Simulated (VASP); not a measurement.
# Al63N64 (a cell with a defect) in VASP: notebook

The runs below take Al63N64 (a cell with a defect) through single point, with PBE, HSE06.

Everything below comes from runs of VASP 6.6.1. Logs are shortened: lines on timing, memory, paths and dates and some standing lists are left out, and cuts for length are marked.

## (1) The cell of the first run

The cell holds a defect, 127 atoms: a = 11.748 Å, b = 11.748 Å, c = 12.452 Å, α = 105.37°, β = 105.37°, γ = 115.99°.

## (2) Single point, PBE

INCAR

```
SYSTEM = Al63N64
  PREC = Accurate
  ENCUT = 520
  EDIFF = 1E-6
  ISMEAR = 0
  SIGMA = 0.01
  LREAL = Auto
  LASPH = .TRUE.
  NELM = 60
  ALGO = Normal
  ISIF = 2
  LWAVE = .FALSE.
  LCHARG = .FALSE.
  GGA = PE
  NBANDS = 324
  NELECT = 512.0
  LUSENCCL = .FALSE.
```

KPOINTS

```
Automatic mesh
0
G
  1 1 1
  0 0 0
```

POSCAR

```
Al63N64
1.0
   -3.1130000000     -5.3918741640      9.9620000000
   -3.1130000000     -5.3918741640     -9.9620000000
   12.4520000000      0.0000000000      0.0000000000
Al N
63 64
Direct
    0.0722249099      0.0941263782      0.9163512882
    0.3323500072      0.8347169583      0.9170669655
    0.5839752049      0.5824373582      0.9164125632
    0.5849646162      0.0859691307      0.6699088069
    0.8324984910      0.8319031423      0.6663931814
    0.0813463829      0.5842215876      0.6679310409
[... 119 lines left out ...]
    0.8874070151      0.9453613377      0.5827683528
    0.1371871718      0.6957162410      0.5829034128
```

Potentials or basis: VASP PAW PBE potentials, release 64 (Al, N).

The run is started by

```bash
$ cat potpaw_PBE.64/Al/POTCAR potpaw_PBE.64/N/POTCAR > POTCAR
$ mpirun -np 1 vasp_gam > vasp.out
```

OUTCAR:

```text
SYSTEM = Al63N64
   PREC = Accurate
   ENCUT = 520
   EDIFF = 1E-6
   ISMEAR = 0
   LREAL = Auto
   LASPH = .TRUE.
   NELM = 60
   ISIF = 2
   GGA = PE
   NELECT = 512.0

 ion  position               nearest neighbor table
   1  0.072  0.094  0.916- 100 1.91 122 1.91  96 1.91  65 2.03  64 2.46  32 2.92  36 2.92  58 2.92
                             5 3.13  27 3.13  17 3.13  13 3.13  21 3.13  23 3.13  33 3.20  37 3.21
   2  0.332  0.835  0.917- 123 1.86 101 1.86  97 1.89  66 1.91  59 3.07  37 3.07  56 3.08  38 3.08
                            34 3.08  33 3.08  18 3.10  14 3.10  24 3.11   6 3.11  20 3.14  22 3.14
   3  0.584  0.582  0.916-  67 1.88 102 1.89 120 1.89  98 1.90  34 3.09  38 3.09  56 3.09  23 3.10
                            21 3.10   7 3.10  25 3.10  39 3.11  57 3.11  19 3.11  15 3.11  35 3.11
   4  0.585  0.086  0.670- 103 1.79 125 1.91  68 1.92 107 1.92  39 2.99  36 3.03  43 3.05  20 3.06
                            61 3.07  40 3.08  62 3.08  26 3.10  24 3.10  30 3.13   8 3.15
   5  0.832  0.832  0.666- 100 1.86 104 1.89 126 1.90  69 1.90  37 3.05  40 3.07  41 3.08  62 3.08
                            63 3.08   9 3.10  25 3.10  36 3.11  21 3.11  31 3.12   1 3.13  27 3.14
   6  0.081  0.584  0.668- 101 1.89 105 1.89 127 1.90  70 1.92  41 3.04  63 3.05  38 3.08  37 3.08
                            42 3.08  60 3.09  22 3.09  26 3.10   2 3.11  10 3.12  24 3.14  28 3.15
   7  0.334  0.334  0.667-  71 1.88 102 1.89 106 1.90 124 1.90  61 3.07  42 3.08  38 3.08  43 3.08
                            60 3.08  23 3.10  27 3.10   3 3.10  25 3.11  29 3.11  11 3.12  39 3.14
   8  0.334  0.833  0.416- 107 1.86 111 1.86 113 1.89  72 1.91  50 3.06  44 3.06  40 3.07  47 3.07
                            49 3.07  43 3.07  30 3.11  18 3.11  28 3.12  24 3.12   4 3.15  12 3.15
   9  0.584  0.583  0.417- 104 1.88 108 1.88 114 1.90  73 1.90  45 3.07  50 3.08  44 3.08  40 3.08
[... 164 lines left out ...]
 119  0.636  0.196  0.084-  14 1.87  55 1.90  16 1.91  20 1.91
 120  0.635  0.696  0.833-  25 1.89   3 1.89  21 1.90  56 1.90
 121  0.893  0.456  0.825-  26 1.79  22 1.79  57 1.80
 122  0.141  0.199  0.830-  27 1.86  23 1.86   1 1.91  58 1.95
 123  0.384  0.945  0.834-   2 1.86  24 1.89  59 1.91  20 1.93
 124  0.386  0.447  0.583-  29 1.89   7 1.90  25 1.90  60 1.90
 125  0.636  0.196  0.582-  30 1.87  61 1.90   4 1.91  26 1.91
 126  0.887  0.945  0.583-  31 1.89   5 1.90  27 1.90  62 1.91
 127  0.137  0.696  0.583-  28 1.90  63 1.90  24 1.90   6 1.90

  LATTYP: Found a face centered orthorhombic cell.
 ALAT       =    12.4520000001
 B/A-ratio  =     1.6000642467
 C/A-ratio  =     1.7320508076

  Lattice vectors:

 A1 = (   9.3390000000,  -5.3918741640,  -9.9620000000)
 A2 = (   6.2260000000, -10.7837483280,   0.0000000000)
 A3 = (  -3.1130000000,  -5.3918741640,  -9.9620000000)

Analysis of symmetry for initial positions (statically):
=====================================================================
 Subroutine PRICEL returns:
 Original cell was already a primitive cell.

 Routine SETGRP: Setting up the symmetry group for a
[... 235 lines left out ...]
   EFERMI_NEDOS =   21; number of points for ismear=-14 and -15
   IALGO  =     38    algorithm
   IMIX   =      4    mixing-type and parameters
     AMIX     =   0.40;   BMIX     =  1.00
     AMIX_MAG =   1.60;   BMIX_MAG =  1.00
  volume/ion in A,a.u.               =      10.53        71.08
  Fermi-wavevector in a.u.,A,eV,Ry     =   1.188629  2.246183 19.222843  1.412839
  Thomas-Fermi vector in A             =   2.324754
   LORBIT       =      0    0 simple, 1 ext, 2 COOP (PROOUT), +10 PAW based schemes
   GGA     = PE    functional components
   LHFCALC =     F    Hartree Fock is set to
   AEXX    =    0.0000 exact exchange contribution
   IVDW    =     0    specifies the selected vdW correction
   LEPSILON=     F    determine dielectric tensor
   LRPA    =     F    only Hartree local field effects (RPA)
 non-spin polarized calculation
 Gauss-broadening in eV      SIGMA  =   0.01
  energy-cutoff  :      520.00
  volume of cell :     1337.69
 maximum number of plane-waves:     18020
 NGX is ok and might be reduce to    90
   NGX = 43   NGY = 43   NGZ = 47

 number of electron     511.9999990 magnetization

 Free energy of the ion-electron system (eV)
  ---------------------------------------------------
  ext. energy  EPLUGINS =         0.00000000
  ---------------------------------------------------
  free energy    TOTEN  =      -917.66551049 eV

  energy without entropy =     -917.66551049  energy(sigma->0) =     -917.66551049

 E-fermi :   7.4142     XC(G=0): -10.8792

 val. band max:        7.3501472491   @ k =   0.0000   0.0000   0.0000
 cond. band min:      10.2015115037   @ k =   0.0000   0.0000   0.0000
 fundamental gap:      2.8513642546
 Fermi energy:         7.4142092697

 k-point     1 :       0.0000    0.0000    0.0000
  band No.  band energies     occupation
      1      -9.2585      2.00000
      2      -8.5322      2.00000
      3      -8.5005      2.00000
      4      -8.4229      2.00000
      5      -8.4177      2.00000
      6      -8.3924      2.00000
[... 260 lines left out ...]
    267      11.7522      0.00000
    268      11.8013      0.00000
 [bands above 268 left out]

------------------------ aborting loop because EDIFF is reached ----------------------------------------

  FORCE on cell =-STRESS in cart. coord.  units (eV):
  Direction    XX          YY          ZZ          XY          YZ          ZX
  --------------------------------------------------------------------------------------
  -------------------------------------------------------------------------------------
  Total       66.1487722     65.1804110     56.4998528     -0.8386254     -0.0286726      0.0496626
  in kB       79.2276869     78.0678617     67.6709862     -1.0044381     -0.0343418      0.0594819
  external PRESSURE =      74.9888450 kB  Pullay stress =       0.0000000 kB

 VOLUME and BASIS-vectors are now :
 -----------------------------------------------------------------------------
  energy-cutoff  :      520.00
  volume of cell :     1337.69
      direct lattice vectors                 reciprocal lattice vectors
    -3.113000000 -5.391874164  9.962000000     0.000000000 -0.092732134  0.050190725
    -3.113000000 -5.391874164 -9.962000000     0.000000000 -0.092732134 -0.050190725
    12.452000000  0.000000000  0.000000000     0.080308384 -0.046366067  0.000000000

 POSITION                                       TOTAL-FORCE (eV/Angst)
 -----------------------------------------------------------------------------------
     10.89255     -0.89695     -0.21818         0.000550     -0.000318     -0.009942
      7.78624     -6.29268     -5.00458         0.002112     -0.001220      0.004083
      7.78013     -6.28915      0.01532         0.001129     -0.000652     -0.004373
      6.25309     -3.61759      4.97099        -0.008600      0.003631      0.008738
      3.11665     -8.97424      0.00593         0.000713     -0.001162      0.003126
      6.24516     -3.58866     -5.00964         0.003303      0.001040      0.004433
[... 119 lines left out ...]
      1.55122     -9.88206     -0.57734        -0.000789      0.000456     -0.000528
      4.66548     -4.49091     -5.56407         0.000124     -0.000072     -0.002637
 -----------------------------------------------------------------------------------
    total drift:                                0.007070     -0.004096      0.018373

  FREE ENERGIE OF THE ION-ELECTRON SYSTEM (eV)
  ---------------------------------------------------
  free  energy   TOTEN  =      -917.6655104888 eV

  energy  without entropy=     -917.6655104888  energy(sigma->0) =     -917.66551049
```

OSZICAR:

```text
N       E                     dE             d eps       ncg     rms          rms(c)
DAV:   1     0.379475483120E+04    0.37948E+04   -0.27509E+05   656   0.152E+03
DAV:   2    -0.663392189462E+03   -0.44581E+04   -0.42416E+04   844   0.335E+02
DAV:   3    -0.106572430269E+04   -0.40233E+03   -0.39937E+03   752   0.106E+02
[... 11 lines left out ...]
DAV:  15    -0.917665509708E+03   -0.16848E-04   -0.13918E-04   776   0.206E-02    0.278E-02
DAV:  16    -0.917665514534E+03   -0.48264E-05   -0.29061E-05   896   0.112E-02    0.192E-02
DAV:  17    -0.917665512819E+03    0.17158E-05   -0.66909E-06   720   0.479E-03    0.132E-02
DAV:  18    -0.917665510459E+03    0.23601E-05   -0.95174E-06   648   0.468E-03    0.445E-03
DAV:  19    -0.917665510489E+03   -0.30304E-07   -0.33141E-06   528   0.314E-03
   1 F= -.91766551E+03 E0= -.91766551E+03  d E =-.847675E-20
```

It took 2.5 min on 1 × NVIDIA H100 80GB with 1 thread of AMD EPYC 7R13 (Zen 3), shared host; peak memory 2 GiB.

Results:

```
Free energy   : -917.6655 eV
Largest force : 0.014 eV/Å
```

Forces in eV/Å, atoms in the order of the input:
```
Al   0.001  0.000 -0.010
Al   0.002 -0.001  0.004
Al   0.001 -0.001 -0.004
Al  -0.009  0.004  0.009
Al   0.001 -0.001  0.003
Al   0.003  0.001  0.004
Al   0.000 -0.001  0.000
Al  -0.002 -0.002  0.003
Al   0.001 -0.001  0.003
Al   0.001  0.002  0.003
Al   0.001 -0.001  0.003
Al  -0.003 -0.010  0.007
Al  -0.001 -0.002  0.003
Al   0.001  0.001  0.003
Al  -0.001  0.000  0.002
Al   0.007  0.008  0.007
Al   0.001  0.001  0.003
Al   0.000 -0.001  0.003
Al   0.000  0.001  0.002
Al   0.011  0.005  0.007
Al   0.001  0.000  0.002
Al   0.001 -0.012  0.007
Al   0.000 -0.001  0.002
Al   0.001 -0.003  0.004
Al   0.001  0.000  0.000
Al  -0.007  0.006  0.009
Al   0.001  0.000  0.003
Al  -0.002  0.001  0.004
Al  -0.001  0.001  0.001
Al   0.001  0.000  0.004
Al   0.001 -0.001  0.002
Al   0.000  0.000  0.009
Al  -0.002  0.001  0.003
Al   0.000  0.000 -0.002
Al  -0.002  0.001 -0.010
Al   0.001  0.004  0.008
Al   0.000 -0.003  0.000
Al   0.000  0.002 -0.001
Al   0.001 -0.002 -0.010
Al   0.001  0.002 -0.003
Al  -0.001  0.000  0.002
Al  -0.001 -0.002 -0.003
Al   0.000  0.001  0.002
Al   0.001  0.000 -0.001
Al   0.000  0.000 -0.001
Al   0.000  0.000  0.000
Al   0.000  0.001  0.000
Al   0.001 -0.001 -0.001
Al   0.000  0.000 -0.001
Al   0.000  0.000  0.000
Al  -0.001  0.000  0.000
Al  -0.001  0.000 -0.001
Al  -0.001  0.000 -0.005
Al  -0.001  0.000 -0.001
Al  -0.001  0.001 -0.005
Al  -0.002 -0.001 -0.001
Al   0.002  0.000 -0.010
Al  -0.003 -0.002  0.008
Al   0.002  0.001  0.000
Al   0.000  0.000  0.000
Al   0.001  0.000 -0.003
Al  -0.001  0.000 -0.002
Al  -0.001  0.000 -0.004
N    0.001 -0.001  0.000
N    0.000  0.000 -0.004
N    0.001  0.000 -0.002
N    0.000  0.000  0.002
N    0.004 -0.002 -0.001
N   -0.001  0.001 -0.001
N    0.000 -0.001  0.001
N    0.001 -0.001  0.000
N    0.000 -0.001 -0.002
N    0.000  0.000  0.000
N    0.001  0.000 -0.002
N    0.000  0.000  0.000
N   -0.001  0.002 -0.002
N   -0.001 -0.002 -0.001
N    0.000  0.001 -0.002
N   -0.002  0.002  0.000
N   -0.002  0.000 -0.002
N    0.001  0.002 -0.001
N    0.000 -0.001 -0.002
N   -0.003  0.001  0.000
N   -0.002  0.000 -0.001
N   -0.001  0.003  0.000
N    0.000  0.002 -0.001
N   -0.003 -0.001  0.000
N    0.001  0.000  0.001
N    0.001 -0.001  0.000
N    0.004 -0.002 -0.001
N   -0.002  0.001 -0.001
N   -0.001  0.001  0.001
N    0.001 -0.001  0.000
N    0.000  0.000 -0.002
N   -0.001  0.000  0.001
N   -0.002  0.001 -0.002
N    0.000  0.000  0.002
N   -0.002  0.001 -0.002
N    0.004 -0.002 -0.005
N    0.000 -0.001 -0.004
N    0.002 -0.001  0.000
N    0.000 -0.001 -0.002
N    0.001  0.003 -0.006
N    0.000  0.001 -0.002
N    0.002  0.003 -0.001
N   -0.001 -0.001 -0.002
N   -0.002 -0.003 -0.001
N    0.000 -0.001 -0.002
N    0.000  0.000  0.001
N   -0.001 -0.001 -0.002
N   -0.002 -0.003  0.000
N    0.001  0.000 -0.002
N    0.000  0.000  0.001
N    0.000  0.002 -0.002
N    0.001  0.003  0.000
N   -0.001  0.001 -0.001
N   -0.001  0.003  0.003
N   -0.001  0.001 -0.001
N   -0.003 -0.001  0.003
N    0.001  0.001 -0.002
N   -0.002 -0.002 -0.006
N    0.001  0.000 -0.004
N    0.002 -0.002  0.000
N    0.000  0.000 -0.001
N    0.001  0.000  0.003
N   -0.001  0.000 -0.001
N    0.000  0.000 -0.003
```

Levels at points of the mesh, in eV from the Fermi level:
```csv
k point,band 252,band 253,band 254,band 255,band 256,band 257,band 258,band 259,band 260,band 261
"(0.00, 0.00, 0.00)",-1.40,-1.15,-0.31,-0.08,-0.06,2.79,3.85,3.85,3.87,3.87
```

Caveat: the k points lie up to 0.66 Å⁻¹ apart; the cell carries a net charge on a neutralising background, which shifts energy and pressure; the cell is charged against a uniform background, so pressure and absolute levels hang on convention.

(Part 1 of 2 ends here.)
